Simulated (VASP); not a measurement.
# TbO (Pm-3m) in VASP: further runs

Runs on TbO. Level: PBEsol+U. Tasks: single point.

Program: VASP 6.6.1. These are calculated values, not measurements. Logs are shortened: lines on timing, memory, paths and dates and some standing lists are left out, and cuts for length are marked.

## (1) Starting point

The structure is cubic, space group Pm-3m (No. 221). The conventional cell has a = 2.784 Å, b = 2.784 Å, c = 2.784 Å, α = 90.00°, β = 90.00°, γ = 90.00°. Tb (site symmetry m-3m) has 8 O at 2.41 Å as nearest neighbours. Around O (site symmetry m-3m) lie 8 Tb at 2.41 Å.

The cell comes from a database or a generator and needn't be the stable form of this composition.

## (2) Single point, PBEsol+U, collinear spin, antiferromagnetic start

Input file INCAR:

```
SYSTEM = TbO
PREC     = Accurate       ! precision mode
ENCUT    = 520            ! plane-wave cutoff, eV
EDIFF    = 1E-7           ! SCF threshold, eV
ISMEAR   = 0              ! smearing method
SIGMA    = 0.05           ! smearing width, eV
LREAL    = .False.        ! projectors in reciprocal space
LASPH    = .True.         ! aspherical terms in the spheres
NELM     = 100            ! most SCF steps
ALGO     = Normal         ! electronic algorithm
ISIF     = 2              ! what is computed and relaxed
LWAVE    = .False.        ! write WAVECAR
LCHARG   = .False.        ! write CHGCAR
ISPIN    = 2              ! spin polarisation
MAGMOM   = 6 -6 0 0       ! initial moments
LORBIT   = 11             ! projections on sites
LMAXMIX  = 6              ! l up to which the mixer works
LDAU     = .True.         ! DFT+U
LDAUTYPE = 2            
LDAUL    = 3 -1           ! shell
LDAUU    = 4 0            ! U, eV
LDAUJ    = 0 0          
LDAUPRINT= 1            
GGA      = PS             ! functional
NBANDS   = 37             ! bands
```

Input file KPOINTS:

```
regular mesh
0
Gamma
  7 7 4
  0 0 0
```

Input file POSCAR:

```
TbO
1.0
    2.7838380500      0.0000000000      0.0000000000
    0.0000000000      2.7838380500      0.0000000000
    0.0000000000      0.0000000000      5.5676761000
Tb O
2 2
Direct
    0.0000000000      0.0000000000      0.0000000000
    0.0000000000      0.0000000000      0.5000000000
    0.5000000000      0.5000000000      0.2500000000
    0.5000000000      0.5000000000      0.7500000000
```

Potentials or basis: VASP PAW PBE potentials, release 64 (Tb, O).

Run with:

```bash
$ cat potpaw_PBE.64/Tb/POTCAR potpaw_PBE.64/O/POTCAR > POTCAR
$ mpirun -np 1 vasp_std > vasp.out
```

OUTCAR:

```text
SYSTEM = TbO
   PREC = Accurate
   ENCUT = 520
   EDIFF = 1E-7
   ISMEAR = 0
   LREAL = .False.
   LASPH = .True.
   NELM = 100
   ISIF = 2
   ISPIN = 2
   LORBIT = 11
   GGA = PS

 ion  position               nearest neighbor table
   1  0.000  0.000  0.000-   3 2.41   4 2.41   3 2.41   4 2.41   3 2.41   4 2.41   3 2.41   4 2.41
                             2 2.78   2 2.78
   2  0.000  0.000  0.500-   3 2.41   4 2.41   3 2.41   4 2.41   3 2.41   4 2.41   3 2.41   4 2.41
                             1 2.78   1 2.78
   3  0.500  0.500  0.250-   1 2.41   2 2.41   1 2.41   2 2.41   1 2.41   2 2.41   1 2.41   2 2.41

   4  0.500  0.500  0.750-   1 2.41   2 2.41   1 2.41   2 2.41   1 2.41   2 2.41   1 2.41   2 2.41

  LATTYP: Found a simple tetragonal cell.
 ALAT       =     2.7838380500
 C/A-ratio  =     2.0000000000

  Lattice vectors:

 A1 = (   2.7838380500,   0.0000000000,   0.0000000000)
 A2 = (   0.0000000000,   2.7838380500,   0.0000000000)
 A3 = (   0.0000000000,   0.0000000000,   5.5676761000)

Analysis of symmetry for initial positions (statically):
=====================================================================
 Subroutine PRICEL returns following result:

  LATTYP: Found a simple cubic cell.
 ALAT       =     2.7838380500
[... 12 lines left out ...]
 Subroutine GETGRP returns: Found 16 space group operations
 (whereof 16 operations were pure point group operations)
 out of a pool of 16 trial point group operations.

The static configuration has the point symmetry D_4h.

Analysis of symmetry for dynamics (positions and initial velocities):
=====================================================================
 Subroutine PRICEL returns following result:

  LATTYP: Found a simple cubic cell.
 ALAT       =     2.7838380500
[... 12 lines left out ...]
 Subroutine GETGRP returns: Found 16 space group operations
 (whereof 16 operations were pure point group operations)
 out of a pool of 16 trial point group operations.

The dynamic configuration has the point symmetry D_4h.

Analysis of structural, dynamic, and magnetic symmetry:
=====================================================================
 Subroutine PRICEL returns following result:

  LATTYP: Found a simple cubic cell.
 ALAT       =     2.7838380500
[... 12 lines left out ...]
 Subroutine GETGRP returns: Found 16 space group operations
 (whereof 16 operations were pure point group operations)
 out of a pool of 16 trial point group operations.

The overall configuration has the point symmetry D_4h.

 Subroutine INISYM returns: Found 16 space group operations
 (whereof 16 operations are pure point group operations),
 and found     2 'primitive' translations

----------------------------------------------------------------------------------------

                                     Primitive cell

  volume of cell :      21.5741

[... 173 lines left out ...]

atom =   2  type =  1  l = 3

 onsite density matrix

spin component  1

  0.2564  0.0000  0.3226 -0.0000  0.0000 -0.0000  0.0000
  0.0000  0.0209 -0.0000  0.0000  0.0000  0.0000  0.0000
  0.3226 -0.0000  0.4232 -0.0000  0.0000  0.0000  0.0000
 -0.0000  0.0000 -0.0000  0.0112  0.0000 -0.0000  0.0000
  0.0000  0.0000  0.0000  0.0000  0.4232 -0.0000 -0.3226
 -0.0000  0.0000  0.0000 -0.0000 -0.0000  0.0056 -0.0000
  0.0000  0.0000  0.0000  0.0000 -0.3226 -0.0000  0.2564

spin component  2

  0.9867  0.0000 -0.0020 -0.0000 -0.0000  0.0000  0.0000
  0.0000  1.0011 -0.0000  0.0000 -0.0000 -0.0000  0.0000
 -0.0020 -0.0000  0.9873  0.0000  0.0000  0.0000 -0.0000
 -0.0000  0.0000  0.0000  0.9871  0.0000  0.0000 -0.0000
 -0.0000 -0.0000  0.0000  0.0000  0.9873  0.0000  0.0020
  0.0000 -0.0000  0.0000  0.0000  0.0000  0.9891 -0.0000
  0.0000  0.0000 -0.0000 -0.0000  0.0020 -0.0000  0.9867

 occupancies and eigenvectors

  o =  0.0056  v =  0.0000  0.0000 -0.0000 -0.0000 -0.0000 -1.0000 -0.0000  0.0000  0.0000  0.0000  0.0000  0.0000  0.0000  0.0000      0.0000  0.0000  0.0000  0.0000  0.0000  0.0000  0.0000  0.0000  0.0000  0.0000  0.0000  0.0000  0.0000  0.0000
[... 8 lines left out ...]
  o =  0.9890  v =  0.0000  0.0000  0.0000  0.0000  0.0000  0.0000  0.0000  0.0000  0.0000  0.0000 -0.0000 -0.7601 -0.0000 -0.6497      0.0000  0.0000  0.0000  0.0000  0.0000  0.0000  0.0000  0.0000  0.0000  0.0000  0.0000  0.0000  0.0000  0.0000
  o =  0.9891  v =  0.0000  0.0000  0.0000  0.0000  0.0000  0.0000  0.0000  0.0000  0.0000 -0.0000 -0.0000  0.0000 -1.0000  0.0000      0.0000  0.0000  0.0000  0.0000  0.0000  0.0000  0.0000  0.0000  0.0000  0.0000  0.0000  0.0000  0.0000  0.0000
  o =  1.0011  v =  0.0000  0.0000  0.0000  0.0000  0.0000  0.0000  0.0000  0.0000  1.0000  0.0000  0.0000 -0.0000  0.0000  0.0000      0.0000  0.0000  0.0000  0.0000  0.0000  0.0000  0.0000  0.0000  0.0000  0.0000  0.0000  0.0000  0.0000  0.0000

 number of electron      50.0000004 magnetization       0.0000000

 Free energy of the ion-electron system (eV)
  ---------------------------------------------------
  ext. energy  EPLUGINS =         0.00000000
  ---------------------------------------------------
  free energy    TOTEN  =       -36.45853772 eV

  energy without entropy =      -36.45655330  energy(sigma->0) =      -36.45754551

 E-fermi :   8.0650     XC(G=0): -13.9437

 val. band max:        8.0359864022   @ k =   0.2857   0.1429   0.5000
 cond. band min:       8.1721172169   @ k =   0.1429   0.1429   0.5000
 fundamental gap:      0.1361308148
 Fermi energy:         8.0649559151

 spin component 1

 k-point     1 :       0.0000    0.0000    0.0000
  band No.  band energies     occupation
      1     -38.0992      1.00000
      2     -35.6966      1.00000
      3     -17.4042      1.00000
      4     -13.5072      1.00000
      5     -13.5072      1.00000
      6     -12.8256      1.00000
[... 1913 lines left out ...]
     36      14.0117      0.00000
     37      14.7778      0.00000

 [... further k-points ...]

------------------------ aborting loop because EDIFF is reached ----------------------------------------

  FORCE on cell =-STRESS in cart. coord.  units (eV):
  Direction    XX          YY          ZZ          XY          YZ          ZX
  --------------------------------------------------------------------------------------
  -------------------------------------------------------------------------------------
  Total       10.7083004     10.7083004     10.5254492      0.0000000      0.0000000      0.0000000
  in kB      397.6209281    397.6209281    390.8312900      0.0000000      0.0000000      0.0000000
  external PRESSURE =     395.3577154 kB  Pullay stress =       0.0000000 kB

 VOLUME and BASIS-vectors are now :
 -----------------------------------------------------------------------------
  energy-cutoff  :      520.00
  volume of cell :       43.15
      direct lattice vectors                 reciprocal lattice vectors
     2.783838050  0.000000000  0.000000000     0.359216299  0.000000000  0.000000000
     0.000000000  2.783838050  0.000000000     0.000000000  0.359216299  0.000000000
     0.000000000  0.000000000  5.567676100     0.000000000  0.000000000  0.179608149

 POSITION                                       TOTAL-FORCE (eV/Angst)
 -----------------------------------------------------------------------------------
      0.00000      0.00000      0.00000        -0.000000      0.000000     -0.000000
      0.00000      0.00000      2.78384        -0.000000      0.000000      0.000000
      1.39192      1.39192      1.39192         0.000000     -0.000000     -0.000000
      1.39192      1.39192      4.17576         0.000000     -0.000000     -0.000000
 -----------------------------------------------------------------------------------
    total drift:                                0.000000     -0.000000      0.000000

  FREE ENERGIE OF THE ION-ELECTRON SYSTEM (eV)
  ---------------------------------------------------
  free  energy   TOTEN  =       -36.4585377205 eV

  energy  without entropy=      -36.4565532951  energy(sigma->0) =      -36.45754551

 total charge

# of ion       s       p       d       f       tot
--------------------------------------------------
    1        2.030   5.663   0.774   8.310  16.777
    2        2.030   5.663   0.774   8.310  16.777
    3        1.552   3.504   0.000   0.000   5.056
    4        1.552   3.504   0.000   0.000   5.056
--------------------------------------------------
tot          7.163  18.334   1.549  16.619  43.665

 magnetization (x)

# of ion       s       p       d       f       tot
--------------------------------------------------
    1       -0.005  -0.053   0.004   5.525   5.472
    2        0.005   0.053  -0.004  -5.525  -5.472
    3        0.000   0.000   0.000   0.000   0.000
    4        0.000   0.000   0.000   0.000   0.000
--------------------------------------------------
tot          0.000   0.000   0.000   0.000   0.000
```

Wall time 6 min (1 thread of Intel Xeon 6975P-C (Granite Rapids), shared host); peak memory 0.24 GiB.

Results:

```
Free energy                                           : -36.4585 eV
Pressure                                              : 39.5 GPa
Band gap on the k mesh                                : none (metal or under the smearing width)
Net moment                                            : 0.00 μB per cell
Site moments                                          : Tb +5.47, -5.47; O +0.00 μB
Valence electrons inside the program's atomic spheres : Tb 16.78; O 5.06
```

Levels at points of the mesh, in eV from the Fermi level:
Spin up:
| k point | band 23 | band 24 | band 25 | band 26 | band 27 | band 28 |
| --- | --- | --- | --- | --- | --- | --- |
| (0.00, 0.00, 0.00) | -3.64 | -2.42 | -2.42 | -0.74 | 0.46 | 0.46 |
| (0.00, 0.00, 0.50) | -3.84 | -1.90 | -1.46 | 0.46 | 0.46 | 0.84 |
Spin down:
| k point | band 22 | band 23 | band 24 | band 25 | band 26 | band 27 | band 28 | band 29 |
| --- | --- | --- | --- | --- | --- | --- | --- | --- |
| (0.00, 0.00, 0.00) | -3.64 | -3.64 | -2.42 | -2.42 | -0.74 | 0.46 | 0.46 | 2.62 |
| (0.00, 0.00, 0.50) | -3.84 | -3.84 | -1.90 | -1.46 | 0.46 | 0.46 | 0.84 | 1.91 |

Eigenvalues of the final occupation matrices:
```
    site  spin  trace                         eigenvalues
site 1 f     1   6.93  0.98 0.98 0.99 0.99 0.99 0.99 1.00
site 1 f     2   1.40  0.01 0.01 0.01 0.01 0.02 0.67 0.67
site 2 f     1   1.40  0.01 0.01 0.01 0.01 0.02 0.67 0.67
site 2 f     2   6.93  0.98 0.98 0.99 0.99 0.99 0.99 1.00
```

Caveat: the magnetic or orbital state may not be the lowest; the pressure on the cell as given is tens of GPa; the PAW data sets were made with another functional, which shifts forces and pressure a little; spin-orbit coupling is left out, which moves the levels of the heavy elements.

## (3) Single point, PBEsol+U, collinear spin, random start

This run uses another cell than the first one: it holds 2 atoms, not 4.

Input file INCAR:

```
SYSTEM = TbO
PREC     = Accurate       ! precision mode
ENCUT    = 520            ! plane-wave cutoff, eV
EDIFF    = 1E-6           ! SCF threshold, eV
ISMEAR   = 0              ! smearing method
SIGMA    = 0.05           ! smearing width, eV
LREAL    = .FALSE.        ! projectors in reciprocal space
LASPH    = .TRUE.         ! aspherical terms in the spheres
NELM     = 150            ! most SCF steps
ALGO     = Normal         ! electronic algorithm
ISIF     = 2              ! what is computed and relaxed
LWAVE    = .FALSE.        ! write WAVECAR
LCHARG   = .TRUE.         ! write CHGCAR
ISPIN    = 2              ! spin polarisation
MAGMOM   = 0.2 0          ! initial moments
LORBIT   = 11             ! projections on sites
LMAXMIX  = 6              ! l up to which the mixer works
LDAU     = .TRUE.         ! DFT+U
LDAUTYPE = 2            
LDAUL    = 3 -1           ! shell
LDAUU    = 4 0            ! U, eV
LDAUJ    = 0 0          
LDAUPRINT= 1            
GGA      = PS             ! functional
LELF     = .TRUE.         ! ELF
LVHAR    = .TRUE.       
NBANDS   = 24             ! bands
```

Input file KPOINTS:

```
Automatic mesh
0
G
  7 7 7
  0 0 0
```

Input file POSCAR:

```
TbO
1.0
    2.7838380500      0.0000000000      0.0000000000
    0.0000000000      2.7838380500      0.0000000000
    0.0000000000      0.0000000000      2.7838380500
Tb O
1 1
Direct
    0.0000000000      0.0000000000      0.0000000000
    0.5000000000      0.5000000000      0.5000000000
```

Potentials or basis: VASP PAW PBE potentials, release 64 (Tb, O).

Run with:

```bash
$ cat potpaw_PBE.64/Tb/POTCAR potpaw_PBE.64/O/POTCAR > POTCAR
$ mpirun -np 1 vasp_std > vasp.out
```

Run time: 29 s. Hardware: 1 thread of Intel Xeon 6975P-C (Granite Rapids), shared host; peak memory 0.17 GiB.

Results (log left out):

* Free energy: -17.7340 eV
* Pressure: 36.4 GPa
* Band gap on the k mesh: none (metal or under the smearing width)
* Net moment: 6.06 μB per cell
* Site moments: Tb +5.87; O +0.01 μB
* Valence electrons inside the program's atomic spheres: Tb 16.70; O 5.05

Levels at points of the mesh, in eV from the Fermi level:
Spin up:
| k point | band 14 | band 15 | band 16 | band 17 | band 18 | band 19 |
| --- | --- | --- | --- | --- | --- | --- |
| (0.00, 0.00, 0.00) | -4.01 | -4.01 | -3.00 | -3.00 | 2.92 | 7.92 |
Spin down:
```
           k point  band 8  band 9  band 10  band 11  band 12  band 13
(0.00, 0.00, 0.00)   -4.48   -2.33    -2.33     0.65     0.65     0.65
```

Eigenvalues of the final occupation matrices:
| site | spin | trace | eigenvalues |
| --- | --- | --- | --- |
| site 1 f | 1 | 6.95 | 0.99 0.99 0.99 0.99 0.99 0.99 1.00 |
| site 1 f | 2 | 1.15 | 0.01 0.01 0.01 0.02 0.37 0.37 0.37 |

Caveat: the magnetic or orbital state may not be the lowest; the pressure on the cell as given is tens of GPa; the PAW data sets were made with another functional, which shifts forces and pressure a little; spin-orbit coupling is left out, which moves the levels of the heavy elements.

## (4) Single point, PBEsol+U, collinear spin, ferromagnetic start

This run uses another cell than the first one: it holds 2 atoms, not 4.

Input file INCAR:

```
ALGO     = Normal         # electronic algorithm
EDIFF    = 1E-6           # SCF threshold, eV
ENCUT    = 520            # plane-wave cutoff, eV
GGA      = PS             # functional
ISIF     = 2              # what is computed and relaxed
ISMEAR   = 0              # smearing method
ISPIN    = 2              # spin polarisation
LASPH    = True           # aspherical terms in the spheres
LCHARG   = False          # write CHGCAR
LDAU     = True           # DFT+U
LDAUJ    = 0 0          
LDAUL    = 3 -1           # shell
LDAUPRINT= 1            
LDAUTYPE = 2            
LDAUU    = 4 0            # U, eV
LMAXMIX  = 6              # l up to which the mixer works
LORBIT   = 11             # projections on sites
LREAL    = False          # projectors in reciprocal space
LWAVE    = False          # write WAVECAR
MAGMOM   = 6 0            # initial moments
NELM     = 100            # most SCF steps
NUPDOWN  = 4              # fixed moment
PREC     = Accurate       # precision mode
SIGMA    = 0.05           # smearing width, eV
```

Input file KPOINTS:

```
k-points
0
Gamma
  7 7 7
```

POSCAR is that of step 3.

Run with:

```bash
$ cat potpaw_PBE.64/Tb/POTCAR potpaw_PBE.64/O/POTCAR > POTCAR
$ mpirun -np 1 vasp_std > vasp.out
```

Wall time 26 s (1 thread of Intel Xeon 6975P-C (Granite Rapids), shared host); peak memory 0.17 GiB.

Results (log left out):

| Quantity | Value |
| --- | --- |
| Free energy | -15.3000 eV |
| Pressure | 39.0 GPa |
| Net moment | 4.00 μB per cell |
| Site moments | Tb +4.06; O -0.01 μB |
| Valence electrons inside the program's atomic spheres | Tb 16.83; O 5.05 |

Eigenvalues of the final occupation matrices:
| site | spin | trace | eigenvalues |
| --- | --- | --- | --- |
| site 1 f | 1 | 6.41 | 0.82 0.82 0.82 0.99 0.99 0.99 1.00 |
| site 1 f | 2 | 2.07 | 0.01 0.01 0.01 0.02 0.68 0.68 0.68 |

Caveat: the magnetic or orbital state may not be the lowest; the moment is held away from its start; the pressure on the cell as given is tens of GPa; the PAW data sets were made with another functional, which shifts forces and pressure a little; spin-orbit coupling is left out, which moves the levels of the heavy elements; the total moment is fixed, so each spin has its own Fermi level.

## (5) Single point, PBEsol+U, non-collinear spin, random start

This run uses another cell than the first one: it holds 2 atoms, not 4.

Input file INCAR:

```
  PREC = Accurate
  ENCUT = 520
  EDIFF = 1E-7
  ISMEAR = 0
  SIGMA = 0.05
  LREAL = False
  LASPH = True
  NELM = 100
  ALGO = Normal
  ISIF = 2
  LWAVE = False
  LCHARG = False
  LNONCOLLINEAR = True
  MAGMOM = 0.793 -0.846 0.037 0 0 0
  LORBIT = 11
  LMAXMIX = 6
  LDAU = True
  LDAUTYPE = 2
  LDAUL = 3 -1
  LDAUU = 4 0
  LDAUJ = 0 0
  LDAUPRINT = 1
  GGA = PS
  NBANDS = 37
```

Input file KPOINTS:

```
regular mesh
0
Gamma
  7 7 7
```

POSCAR is that of step 4.

Run with:

```bash
$ cat potpaw_PBE.64/Tb/POTCAR potpaw_PBE.64/O/POTCAR > POTCAR
$ mpirun -np 1 vasp_ncl > vasp.out
```

It took 18 min on 1 thread of Intel Xeon 6975P-C (Granite Rapids), shared host; peak memory 0.38 GiB.

Results (log left out):

```
Free energy                                           : -18.7345 eV
Pressure                                              : 40.0 GPa
Band gap on the k mesh                                : none (metal or under the smearing width)
Net moment                                            : 6.22 μB per cell
Valence electrons inside the program's atomic spheres : Tb 16.68; O 5.05
```

Stress tensor (GPa, compression positive):
```
39.75 -0.84 -0.60
-0.84 40.20  1.03
-0.60  1.03 39.94
```

Levels at points of the mesh, in eV from the Fermi level:
```tsv
k point	band 21	band 22	band 23	band 24	band 25	band 26	band 27	band 28	band 29	band 30
(0.00, 0.00, 0.00)	-4.46	-4.45	-4.26	-3.48	-3.48	-2.64	-2.64	-2.35	0.88	0.93
```

Moments on the atoms (μB; x, y, z):
```
Tb   4.11 -4.38  0.19
O   -0.01  0.01  0.00
```

Caveat: the magnetic or orbital state may not be the lowest; the pressure on the cell as given is tens of GPa; the PAW data sets were made with another functional, which shifts forces and pressure a little; spin-orbit coupling is left out, which moves the levels of the heavy elements. The state reached can hang on the start; a lower one may exist.

## (6) Overview

| spin | fixed moment (μB) | k mesh | supercell matrix | gap on the mesh (eV) | pressure (GPa) | moment (μB) |
| --- | --- | --- | --- | --- | --- | --- |
| collinear, antiferromagnetic start | - | 7 × 7 × 4 | [1, 0, 0, 0, 1, 0, 0, 0, 2] | none | 39.5 | 0.00 |
| collinear, random start | - | 7 × 7 × 7 | - | none | 36.4 | 6.06 |
| collinear, ferromagnetic start | 4 | 7 × 7 × 7 | - | - | 39.0 | 4.00 |
| non-collinear, random start | - | 7 × 7 × 7 | - | none | 40.0 | 6.22 |

Alike in all rows: task single point; level PBEsol+U; potentials or basis VASP PAW PBE potentials, release 64 (Tb, O); Tb f U = 4 eV; cell as given; cutoff (eV) 520; smearing gaussian 0.05 eV.

Every run on the cell as given and a fine mesh finds a metal.

Caveats: the magnetic or orbital state may not be the lowest; the pressure on the cell as given is tens of GPa; the PAW data sets were made with another functional, which shifts forces and pressure a little; spin-orbit coupling is left out, which moves the levels of the heavy elements; the moment is held away from its start (some runs); the total moment is fixed, so each spin has its own Fermi level (some runs).

Total energies depend on the potentials used, so only differences within one code and one set of settings carry meaning.
